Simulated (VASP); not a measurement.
# KLaTeO (P4/nmm) in VASP: single point with PBE

Aim: the single point of KLaTeO with PBE.

All numbers are computed with VASP 6.6.1; they aren't measurements. Logs are shortened: lines on timing, memory, paths and dates and some standing lists are left out, and cuts for length are marked.

## 1. The cell of the first run

Symmetry: P4/nmm, No. 129, tetragonal system. The conventional cell has a = 4.435 Å, b = 4.435 Å, c = 10.927 Å, α = 90.00°, β = 90.00°, γ = 90.00°. K (site symmetry -4m2) has 4 K at 3.14 Å and 4 Te at 3.34 Å within 4.1 Å. La (site symmetry 4mm) has 4 O at 2.45 Å within 3.2 Å. Te (site symmetry 4mm) has 4 K at 3.34 Å and 5 La at 3.67 to 4.01 Å and 4 O at 3.70 Å and 4 Te at 4.43 Å within 4.5 Å. Within 3.2 Å of O (site symmetry -4m2) lie 4 La at 2.45 Å and 4 O at 3.14 Å.

## 2. Single point, PBE

INCAR reads:

```
SYSTEM = KLaTeO
PREC     = Accurate       ! precision mode
ENCUT    = 520            ! plane-wave cutoff, eV
EDIFF    = 1E-7           ! SCF threshold, eV
ISMEAR   = 0              ! smearing method
SIGMA    = 0.01           ! smearing width, eV
LREAL    = .False.        ! projectors in reciprocal space
LASPH    = .True.         ! aspherical terms in the spheres
NELM     = 100            ! most SCF steps
ALGO     = Normal         ! electronic algorithm
ISIF     = 2              ! what is computed and relaxed
LWAVE    = .False.        ! write WAVECAR
LCHARG   = .False.        ! write CHGCAR
GGA      = PE             ! functional
NBANDS   = 42             ! bands
```

KPOINTS reads:

```
regular mesh
0
Gamma
  6 6 2
  0 0 0
```

POSCAR reads:

```
KLaTeO
1.0
    4.4347209870      0.0000000000      0.0000000000
    0.0000000000      4.4347209870      0.0000000000
    0.0000000000      0.0000000000     10.9273106150
K La Te O
2 2 2 2
Direct
    0.5000000000      0.5000000000      0.5000000000
    0.0000000000      0.0000000000      0.5000000000
    0.0000000000      0.5000000000      0.9040178956
    0.5000000000      0.0000000000      0.0959821044
    0.5000000000      0.0000000000      0.7289297489
    0.0000000000      0.5000000000      0.2710702511
    0.0000000000      0.0000000000      0.0000000000
    0.5000000000      0.5000000000      0.0000000000
```

Potentials or basis: VASP PAW PBE potentials, release 64 (K_sv, La, Te, O).

On the command line:

```sh
> cat potpaw_PBE.64/K_sv/POTCAR potpaw_PBE.64/La/POTCAR potpaw_PBE.64/Te/POTCAR potpaw_PBE.64/O/POTCAR > POTCAR
> mpirun -np 1 vasp_std > vasp.out
```

OUTCAR:

```text
SYSTEM = KLaTeO
   PREC = Accurate
   ENCUT = 520
   EDIFF = 1E-7
   ISMEAR = 0
   LREAL = .False.
   LASPH = .True.
   NELM = 100
   ISIF = 2
   GGA = PE

 ion  position               nearest neighbor table
   1  0.500  0.500  0.500-   2 3.14   2 3.14   2 3.14   2 3.14   5 3.34   6 3.34   6 3.34   5 3.34

   2  0.000  0.000  0.500-   1 3.14   1 3.14   1 3.14   1 3.14   6 3.34   6 3.34   5 3.34   5 3.34

   3  0.000  0.500  0.904-   7 2.45   8 2.45   7 2.45   8 2.45   5 3.67   5 3.67   5 3.67   5 3.67

   4  0.500  0.000  0.096-   7 2.45   8 2.45   8 2.45   7 2.45   6 3.67   6 3.67   6 3.67   6 3.67

   5  0.500  0.000  0.729-   1 3.34   2 3.34   1 3.34   2 3.34   3 3.67   3 3.67   3 3.67   3 3.67

   6  0.000  0.500  0.271-   1 3.34   2 3.34   2 3.34   1 3.34   4 3.67   4 3.67   4 3.67   4 3.67

   7  0.000  0.000  0.000-   3 2.45   4 2.45   3 2.45   4 2.45
   8  0.500  0.500  0.000-   3 2.45   4 2.45   4 2.45   3 2.45

  LATTYP: Found a simple tetragonal cell.
 ALAT       =     4.4347209870
 C/A-ratio  =     2.4640356512

  Lattice vectors:

 A1 = (   4.4347209870,   0.0000000000,   0.0000000000)
 A2 = (   0.0000000000,   4.4347209870,   0.0000000000)
 A3 = (   0.0000000000,   0.0000000000,  10.9273106150)

Analysis of symmetry for initial positions (statically):
=====================================================================
 Subroutine PRICEL returns:
 Original cell was already a primitive cell.

 Routine SETGRP: Setting up the symmetry group for a
 simple tetragonal supercell.

 Subroutine GETGRP returns: Found 16 space group operations
 (whereof  8 operations were pure point group operations)
 out of a pool of 16 trial point group operations.

The static configuration has the point symmetry D_2d.
 The point group associated with its full space group is D_4h.

Analysis of symmetry for dynamics (positions and initial velocities):
=====================================================================
 Subroutine PRICEL returns:
 Original cell was already a primitive cell.

 Routine SETGRP: Setting up the symmetry group for a
 simple tetragonal supercell.

 Subroutine GETGRP returns: Found 16 space group operations
 (whereof  8 operations were pure point group operations)
 out of a pool of 16 trial point group operations.

The dynamic configuration has the point symmetry D_2d.
 The point group associated with its full space group is D_4h.

 Subroutine INISYM returns: Found 16 space group operations
 (whereof  8 operations are pure point group operations),
 and found     1 'primitive' translations

----------------------------------------------------------------------------------------

                                     Primitive cell

  volume of cell :     214.9047

  direct lattice vectors                    reciprocal lattice vectors
     4.434720987  0.000000000  0.000000000     0.225493329  0.000000000  0.000000000
     0.000000000  4.434720987  0.000000000     0.000000000  0.225493329  0.000000000
     0.000000000  0.000000000 10.927310615     0.000000000  0.000000000  0.091513826

  length of vectors
     4.434720987  4.434720987 10.927310615     0.225493329  0.225493329  0.091513826

  position of ions in fractional coordinates (direct lattice)
     0.500000000  0.500000000  0.500000000
     0.000000000  0.000000000  0.500000000
     0.000000000  0.500000000  0.904017896
     0.500000000  0.000000000  0.095982104
     0.500000000  0.000000000  0.728929749
     0.000000000  0.500000000  0.271070251
     0.000000000  0.000000000  0.000000000
     0.500000000  0.500000000  0.000000000

  ion indices of the primitive-cell ions
   primitive index   ion index
                 1           1
                 2           2
                 3           3
                 4           4
                 5           5
                 6           6
                 7           7
                 8           8

----------------------------------------------------------------------------------------

 KPOINTS: regular mesh

Automatic generation of k-mesh.
 Grid dimensions read from file:
 generate k-points for:    6    6    2

 Generating k-lattice:

  Cartesian coordinates                     Fractional coordinates (reciprocal lattice)
     0.037582222  0.000000000  0.000000000     0.166666667  0.000000000  0.000000000
     0.000000000  0.037582222  0.000000000     0.000000000  0.166666667  0.000000000
     0.000000000  0.000000000  0.045756913     0.000000000  0.000000000  0.500000000

  Length of vectors
     0.037582222  0.037582222  0.045756913

  Shift w.r.t. Gamma in fractional coordinates (k-lattice)
     0.000000000  0.000000000  0.000000000

 Subroutine IBZKPT returns following result:
 ===========================================

 Found     20 irreducible k-points:

 Following reciprocal coordinates:
            Coordinates               Weight
  0.000000  0.000000  0.000000      1.000000
  0.166667  0.000000  0.000000      4.000000
  0.333333  0.000000  0.000000      4.000000
  0.500000  0.000000  0.000000      2.000000
  0.166667  0.166667  0.000000      4.000000
  0.333333  0.166667  0.000000      8.000000
[... 12 lines left out ...]
  0.500000  0.333333  0.500000      4.000000
  0.500000  0.500000  0.500000      1.000000
   k-points           NKPTS =     20   k-points in BZ     NKDIM =     20   number of bands    NBANDS=     42
   number of dos      NEDOS =    301   number of ions     NIONS =      8
   total plane-waves  NPLWV = 108864
   dimension x,y,z NGX =    36 NGY =   36 NGZ =   84
   dimension x,y,z NGXF=    72 NGYF=   72 NGZF=  168
   ions per type =               2   2   2   2
   NGX,Y,Z   is equivalent  to a cutoff of  13.50, 13.50, 12.78 a.u.
   NGXF,Y,Z  is equivalent  to a cutoff of  26.99, 26.99, 25.56 a.u.
 SYSTEM =  KLaTeO
   PREC   = accura    normal or accurate (medium, high low for compatibility)
   ISTART =      0    job   : 0-new  1-cont  2-samecut
   ICHARG =      2    charge: 1-file 2-atom 10-const
   ISPIN  =      1    spin polarized calculation?
   LNONCOLLINEAR =      F non collinear calculations
   LSORBIT =      F    spin-orbit coupling
   LASPH  =      T    aspherical Exc in radial PAW
   ENCUT  =  520.0 eV  38.22 Ry    6.18 a.u.   8.25  8.25 20.32*2*pi/ulx,y,z
   NELM   =    100;   NELMIN=  2; NELMDL= -5     # of ELM steps
   EDIFF  = 0.1E-06   stopping-criterion for ELM
   LREAL  =      F    real-space projection
   EDIFFG = 0.1E-05   stopping-criterion for IOM
   NSW    =      0    number of steps for IOM
   IBRION =     -1    ionic relax: 0-MD 1-quasi-New 2-CG
   NFREE  =      0    steps in history (QN), initial steepest desc. (CG)
   ISIF   =      2    stress and relaxation
   ISYM   =      2    0-nonsym 1-usesym 2-fastsym
   POTIM  = 0.5000    time-step for ionic-motion
   TEBEG  =    0.0;   TEEND  =   0.0 temperature during run
   PSTRESS=    0.0 pullay stress
   NELECT =      64.0000    total number of electrons
   NUPDOWN=      -1.0000    fix difference up-down
   EMIN   =  10.00;   EMAX   =-10.00  energy-range for DOS
   EFERMI =   0.00;   METHOD = LEGACY
   ISMEAR =     0;   SIGMA  =   0.01  broadening in eV -4-tet -1-fermi 0-gaus
   EFERMI_NEDOS =   21; number of points for ismear=-14 and -15
   IALGO  =     38    algorithm
   IMIX   =      4    mixing-type and parameters
     AMIX     =   0.40;   BMIX     =  1.00
     AMIX_MAG =   1.60;   BMIX_MAG =  1.00
  volume/ion in A,a.u.               =      26.86       181.28
  Fermi-wavevector in a.u.,A,eV,Ry     =   1.093250  2.065943 16.261626  1.195196
  Thomas-Fermi vector in A             =   2.229532
   LORBIT       =      0    0 simple, 1 ext, 2 COOP (PROOUT), +10 PAW based schemes
   GGA     = PE    functional components
   LHFCALC =     F    Hartree Fock is set to
   AEXX    =    0.0000 exact exchange contribution
   IVDW    =     0    specifies the selected vdW correction
   LEPSILON=     F    determine dielectric tensor
   LRPA    =     F    only Hartree local field effects (RPA)
 non-spin polarized calculation
 Gauss-broadening in eV      SIGMA  =   0.01
  energy-cutoff  :      520.00
  volume of cell :      214.90
 maximum number of plane-waves:      5800
 NGX is ok and might be reduce to    36
   NGX = 17   NGY = 17   NGZ = 41

 number of electron      63.9999997 magnetization

 Free energy of the ion-electron system (eV)
  ---------------------------------------------------
  ext. energy  EPLUGINS =         0.00000000
  ---------------------------------------------------
  free energy    TOTEN  =       -44.42683620 eV

  energy without entropy =      -44.42683620  energy(sigma->0) =      -44.42683620

 E-fermi :   4.6205     XC(G=0):  -9.0504

 val. band max:        4.5007787285   @ k =   0.1667   0.0000   0.5000
 cond. band min:       6.1090021726   @ k =   0.0000   0.0000   0.0000
 fundamental gap:      1.6082234441
 Fermi energy:         4.6204945767

 k-point     1 :       0.0000    0.0000    0.0000
  band No.  band energies     occupation
      1     -27.2613      2.00000
      2     -27.0883      2.00000
      3     -26.6013      2.00000
      4     -26.2882      2.00000
      5     -13.4062      2.00000
      6     -12.5603      2.00000
[... 34 lines left out ...]
     41       7.7169      0.00000
     42       7.7216      0.00000

 k-point     2 :       0.1667    0.0000    0.0000
  band No.  band energies     occupation
      1     -27.2454      2.00000
      2     -27.0953      2.00000
      3     -26.5801      2.00000
      4     -26.3090      2.00000
      5     -13.4905      2.00000
      6     -12.9127      2.00000
[... 34 lines left out ...]
     41       7.6902      0.00000
     42       7.7360      0.00000

 k-point     3 :       0.3333    0.0000    0.0000
  band No.  band energies     occupation
      1     -27.2048      2.00000
      2     -27.1178      2.00000
      3     -26.5225      2.00000
      4     -26.3659      2.00000
      5     -13.6366      2.00000
      6     -13.3948      2.00000
[... 717 lines left out ...]
      4     -26.4405      2.00000
      5     -13.9475      2.00000
      6     -13.9475      2.00000
[... 34 lines left out ...]
     41       7.7872      0.00000
     42       7.8022      0.00000

 k-point    20 :       0.5000    0.5000    0.5000
  band No.  band energies     occupation
      1     -27.1377      2.00000
      2     -27.1377      2.00000
      3     -26.4393      2.00000
      4     -26.4393      2.00000
      5     -14.0407      2.00000
      6     -14.0407      2.00000
[... 34 lines left out ...]
     41       7.7806      0.00000
     42       7.7970      0.00000

------------------------ aborting loop because EDIFF is reached ----------------------------------------

  FORCE on cell =-STRESS in cart. coord.  units (eV):
  Direction    XX          YY          ZZ          XY          YZ          ZX
  --------------------------------------------------------------------------------------
  -------------------------------------------------------------------------------------
  Total       -0.0338472     -0.0338472      0.0141172      0.0000000      0.0000000     -0.0000000
  in kB       -0.2523404     -0.2523404      0.1052479      0.0000000      0.0000000     -0.0000000
  external PRESSURE =      -0.1331443 kB  Pullay stress =       0.0000000 kB

 VOLUME and BASIS-vectors are now :
 -----------------------------------------------------------------------------
  energy-cutoff  :      520.00
  volume of cell :      214.90
      direct lattice vectors                 reciprocal lattice vectors
     4.434720987  0.000000000  0.000000000     0.225493329  0.000000000  0.000000000
     0.000000000  4.434720987  0.000000000     0.000000000  0.225493329  0.000000000
     0.000000000  0.000000000 10.927310615     0.000000000  0.000000000  0.091513826

 POSITION                                       TOTAL-FORCE (eV/Angst)
 -----------------------------------------------------------------------------------
      2.21736      2.21736      5.46366         0.000000      0.000000      0.000000
      0.00000      0.00000      5.46366         0.000000     -0.000000      0.000000
      0.00000      2.21736      9.87848         0.000000     -0.000000      0.007754
      2.21736      0.00000      1.04883         0.000000      0.000000     -0.007754
      2.21736      0.00000      7.96524         0.000000      0.000000      0.015491
      0.00000      2.21736      2.96207         0.000000      0.000000     -0.015491
      0.00000      0.00000      0.00000         0.000000     -0.000000      0.000000
      2.21736      2.21736      0.00000         0.000000      0.000000      0.000000
 -----------------------------------------------------------------------------------
    total drift:                                0.000000      0.000000      0.000000

  FREE ENERGIE OF THE ION-ELECTRON SYSTEM (eV)
  ---------------------------------------------------
  free  energy   TOTEN  =       -44.4268361954 eV

  energy  without entropy=      -44.4268361954  energy(sigma->0) =      -44.42683620
```

Run time: 7.4 min. Hardware: 1 thread of AMD EPYC 7R43 (Zen 3), shared host; peak memory 0.4 GiB.

Results:

```yaml
Free_energy: -44.4268 eV
Pressure: 0.0 GPa
Largest_force: 0.015 eV/Å
Band_gap_on_the_k_mesh: 1.61 eV (least direct gap 1.72 eV)
```

Forces in eV/Å, atoms in the order of the input:
```
K    0.000  0.000  0.000
K    0.000  0.000  0.000
La   0.000  0.000  0.008
La   0.000  0.000 -0.008
Te   0.000  0.000  0.015
Te   0.000  0.000 -0.015
O    0.000  0.000  0.000
O    0.000  0.000  0.000
```

Caveat: spin-orbit coupling is left out, which moves the levels of the heavy elements. A k mesh can miss the band edges.
